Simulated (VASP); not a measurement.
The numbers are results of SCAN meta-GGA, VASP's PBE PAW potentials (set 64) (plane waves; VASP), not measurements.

VASP ran on this input.

File KPOINTS:
```
Regular mesh
0
gamma
  12 12 12
```

File POSCAR:
```
ZrN
1
    0.0000000000     2.2900000000     2.2900000000
    2.2900000000     0.0000000000     2.2900000000
    2.2900000000     2.2900000000     0.0000000000
Zr N
1 1
Direct
  0.0000000000   0.0000000000   0.0000000000
  0.5000000000   0.5000000000   0.5000000000
```

INCAR:
```
! general
SYSTEM  = ZrN
PREC    = Accurate
ENCUT   = 520
LREAL   = .FALSE.   ! projection in real space or not
LASPH   = .TRUE.   ! aspherical one-centre terms

! electronic loop
EDIFF   = 1E-6   ! SCF stop (eV)
NELM    = 100
ALGO    = Normal   ! blocked Davidson
LMAXMIX = 4   ! l cut-off of mixed one-centre charges
LMIXTAU = .TRUE.

! smearing
ISMEAR  = 1
SIGMA   = 0.1   ! width (eV)

! functional
METAGGA = SCAN

! ions
IBRION  = 2
NSW     = 60
ISIF    = 3   ! ions, shape and volume
EDIFFG  = -0.01

! output
LWAVE   = .FALSE.
LCHARG  = .FALSE.
```

POTCAR, in this order: Zr_sv N (PBE.64 set). Program: vasp_std.

The run wrote:

**OSZICAR**
```
       N       E                     dE             d eps       ncg     rms          rms(c)
DAV:   1     0.106267454756E+03    0.10627E+03   -0.97431E+03  1728   0.144E+03
DAV:   2    -0.475526878027E+02   -0.15382E+03   -0.14569E+03  2060   0.384E+02
DAV:   3    -0.550354881827E+02   -0.74828E+01   -0.73202E+01  2588   0.804E+01
DAV:   4    -0.553170432908E+02   -0.28156E+00   -0.28109E+00  2252   0.136E+01
DAV:   5    -0.553223386479E+02   -0.52954E-02   -0.52940E-02  2440   0.159E+00    0.243E+01
DAV:   6    -0.419781806730E+02    0.13344E+02   -0.15802E+01  2212   0.397E+01    0.891E+00
DAV:   7    -0.441512634533E+02   -0.21731E+01   -0.25441E+00  2188   0.145E+01    0.466E+00
DAV:   8    -0.438950392685E+02    0.25622E+00   -0.54490E-01  2048   0.877E+00    0.138E+00
DAV:   9    -0.439391938923E+02   -0.44155E-01   -0.19346E-01  1980   0.461E+00    0.538E-01
DAV:  10    -0.439647027993E+02   -0.25509E-01   -0.11163E-01  1980   0.336E+00    0.220E-01
DAV:  11    -0.439812195794E+02   -0.16517E-01   -0.18265E-02  1848   0.181E+00    0.113E-01
DAV:  12    -0.439863127867E+02   -0.50932E-02   -0.68244E-03  2008   0.884E-01    0.270E-02
DAV:  13    -0.439860099024E+02    0.30288E-03   -0.33420E-03  2432   0.616E-01    0.776E-02
DAV:  14    -0.439858308439E+02    0.17906E-03   -0.80639E-04  2388   0.289E-01    0.269E-02
DAV:  15    -0.439860223141E+02   -0.19147E-03   -0.22106E-04  1956   0.182E-01    0.173E-02
DAV:  16    -0.439860167507E+02    0.55634E-05   -0.20081E-05  2728   0.442E-02    0.961E-03
DAV:  17    -0.439859953322E+02    0.21419E-04   -0.50666E-06  1868   0.292E-02    0.426E-03
DAV:  18    -0.439860015055E+02   -0.61733E-05   -0.86723E-07  1112   0.150E-02    0.259E-03
DAV:  19    -0.439860010283E+02    0.47720E-06   -0.13663E-07   948   0.482E-03
   1 F= -.43986001E+02 E0= -.43986246E+02  d E =-.439860E+02
       N       E                     dE             d eps       ncg     rms          rms(c)
DAV:   1    -0.439873285899E+02   -0.13271E-02   -0.56594E-02  1752   0.293E+00    0.481E-01
DAV:   2    -0.439858944099E+02    0.14342E-02   -0.38060E-03  1768   0.765E-01    0.153E-01
DAV:   3    -0.439856818980E+02    0.21251E-03   -0.14580E-03  2172   0.423E-01    0.527E-02
DAV:   4    -0.439857399816E+02   -0.58084E-04   -0.10710E-04  2044   0.130E-01    0.420E-02
DAV:   5    -0.439858003922E+02   -0.60411E-04   -0.33449E-05  2360   0.416E-02    0.153E-02
DAV:   6    -0.439857897736E+02    0.10619E-04   -0.41269E-05  1988   0.764E-02    0.143E-02
DAV:   7    -0.439858206783E+02   -0.30905E-04   -0.49573E-05  2124   0.633E-02    0.429E-03
DAV:   8    -0.439858175946E+02    0.30837E-05   -0.16465E-06  1496   0.143E-02    0.311E-03
DAV:   9    -0.439858153994E+02    0.21952E-05   -0.20778E-07   876   0.443E-03    0.196E-03
DAV:  10    -0.439858124701E+02    0.29293E-05   -0.29819E-07   888   0.472E-03    0.379E-04
DAV:  11    -0.439858122574E+02    0.21274E-06   -0.11919E-07   876   0.311E-03
   2 F= -.43985812E+02 E0= -.43986058E+02  d E =0.188771E-03
       N       E                     dE             d eps       ncg     rms          rms(c)
DAV:   1    -0.439868382584E+02   -0.10258E-02   -0.36032E-02  1744   0.233E+00    0.386E-01
DAV:   2    -0.439861255097E+02    0.71275E-03   -0.23846E-03  1748   0.607E-01    0.122E-01
DAV:   3    -0.439859879597E+02    0.13755E-03   -0.91800E-04  2220   0.339E-01    0.429E-02
DAV:   4    -0.439860396462E+02   -0.51686E-04   -0.65332E-05  2064   0.101E-01    0.339E-02
DAV:   5    -0.439860180887E+02    0.21557E-04   -0.21250E-05  2324   0.329E-02    0.125E-02
DAV:   6    -0.439860387090E+02   -0.20620E-04   -0.23477E-05  1808   0.584E-02    0.101E-02
DAV:   7    -0.439860095275E+02    0.29182E-04   -0.27194E-05  2276   0.485E-02    0.349E-03
DAV:   8    -0.439860114512E+02   -0.19237E-05   -0.61188E-07  1036   0.932E-03    0.245E-03
DAV:   9    -0.439860128474E+02   -0.13963E-05   -0.13960E-07   864   0.366E-03    0.171E-03
DAV:  10    -0.439860154723E+02   -0.26249E-05   -0.19910E-07   864   0.405E-03    0.274E-04
DAV:  11    -0.439860157769E+02   -0.30463E-06   -0.78710E-08   864   0.252E-03
   3 F= -.43986016E+02 E0= -.43986261E+02  d E =-.147486E-04
       N       E                     dE             d eps       ncg     rms          rms(c)
DAV:   1    -0.439860588759E+02   -0.43404E-04   -0.14147E-03  1744   0.463E-01    0.762E-02
DAV:   2    -0.439860042429E+02    0.54633E-04   -0.94452E-05  1752   0.121E-01    0.241E-02
DAV:   3    -0.439859985640E+02    0.56789E-05   -0.35914E-05  2176   0.666E-02    0.835E-03
DAV:   4    -0.439859989170E+02   -0.35300E-06   -0.26045E-06  1540   0.204E-02
   4 F= -.43985999E+02 E0= -.43986244E+02  d E =0.211131E-05
```

**OUTCAR**
```
------------------------ aborting loop because EDIFF is reached ----------------------------------------
  FORCE on cell =-STRESS in cart. coord.  units (eV):
  Direction    XX          YY          ZZ          XY          YZ          ZX
  --------------------------------------------------------------------------------------
  Total        0.0049008      0.0049008      0.0049008      0.0000000      0.0000000      0.0000000
  in kB        0.3264519      0.3264519      0.3264519      0.0000000      0.0000000      0.0000000
  external PRESSURE =       0.3264519 kB  Pullay stress =       0.0000000 kB
  volume of cell :       24.05
      direct lattice vectors                 reciprocal lattice vectors
    -0.000000000  2.291092166  2.291092166    -0.218236528  0.218236528  0.218236528
     2.291092166  0.000000000  2.291092166     0.218236528 -0.218236528  0.218236528
     2.291092166  2.291092166  0.000000000     0.218236528  0.218236528 -0.218236528
 POSITION                                       TOTAL-FORCE (eV/Angst)
 -----------------------------------------------------------------------------------
      0.00000      0.00000      0.00000         0.000000     -0.000000      0.000000
      2.29109      2.29109      2.29109        -0.000000      0.000000     -0.000000
 -----------------------------------------------------------------------------------
    total drift:                                0.000000     -0.000000     -0.000000
  FREE ENERGIE OF THE ION-ELECTRON SYSTEM (eV)
  ---------------------------------------------------
  free  energy   TOTEN  =       -43.9859989170 eV

  energy  without entropy=      -43.9867344607  energy(sigma->0) =      -43.98624410

 reached required accuracy - stopping structural energy minimisation
```
(Selected blocks of OUTCAR.)

**CONTCAR**
```
ZrN
   1.00000000000000
    -0.0000000000000000    2.2910921661872203    2.2910921661872203
     2.2910921661872203    0.0000000000000000    2.2910921661872203
     2.2910921661872203    2.2910921661872203    0.0000000000000000
  Zr              N
     1     1
Direct
     0.0000000000000000    0.0000000000000000    0.0000000000000000
     0.5000000000000000    0.5000000000000000    0.5000000000000000
```

The compound is ZrN in the rock salt structure. This run relaxes it. Symmetry was kept, so distortions that lower it aren't found. The electron count is odd and the run is not spin-polarised, which forces a metal.
